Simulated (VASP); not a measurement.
Method: PBE GGA, VASP's PBE PAW potentials (set 64) (plane waves; VASP). Each cell was relaxed at this level.

Question: Which of these has an unstable (imaginary) mode at Γ?
(A) GaN, F-43m (216)
(B) KTaO3, Pm-3m (221)
(C) SnO2, P4_2/mnm (136)
(D) CsPbCl3, Pm-3m (221)

Answer: B, KTaO3, Pm-3m (221). Its optical Γ-point modes are 69i (×3), 179 (×3), 263 (×3), 505 (×3) cm⁻¹.
